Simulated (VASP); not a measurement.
Here is the system:

```yaml
crystal:
  lattice:
    - [2.00291, -3.46915, 0.00000]
    - [2.00291, 3.46915, 0.00000]
    - [0.00000, 0.00000, 5.47384]
  atoms:
    - { symbol: Mn, position: [0.00000, 0.00000, 0.50000], spin: 2.9 }
    - { symbol: Mn, position: [0.00000, 0.00000, 0.00000], spin: 2.9 }
    - { symbol: Sb, position: [0.33333, 0.66667, 0.25000], spin: -0.1 }
    - { symbol: Sb, position: [0.66667, 0.33333, 0.75000], spin: -0.1 }
```

Level of theory: PBE GGA with D3 dispersion (Becke-Johnson damping), VASP's PBE PAW potentials (set 64) (plane waves; VASP). Numerical set-up: 520 eV cut-off, Gaussian smearing of 0.050 eV, potentials Mn_pv Sb.

Unless said otherwise, spin-orbit coupling is left out, though it shifts the bands of the heavy elements here.

**Question.** What does the run give for the cell moment, band gap (along the path) with the smallest direct gap where there is one?

**Answer.** 
```yaml
band gap (along the path): none (metal, semimetal or under 0.01 eV)
cell_moment: 5.87 μB
```

Total energies compare only between runs with the same potentials, cut-off and functional.

The compound is MnSb in the NiAs type structure. It was relaxed first, which changed the volume by -11 %.
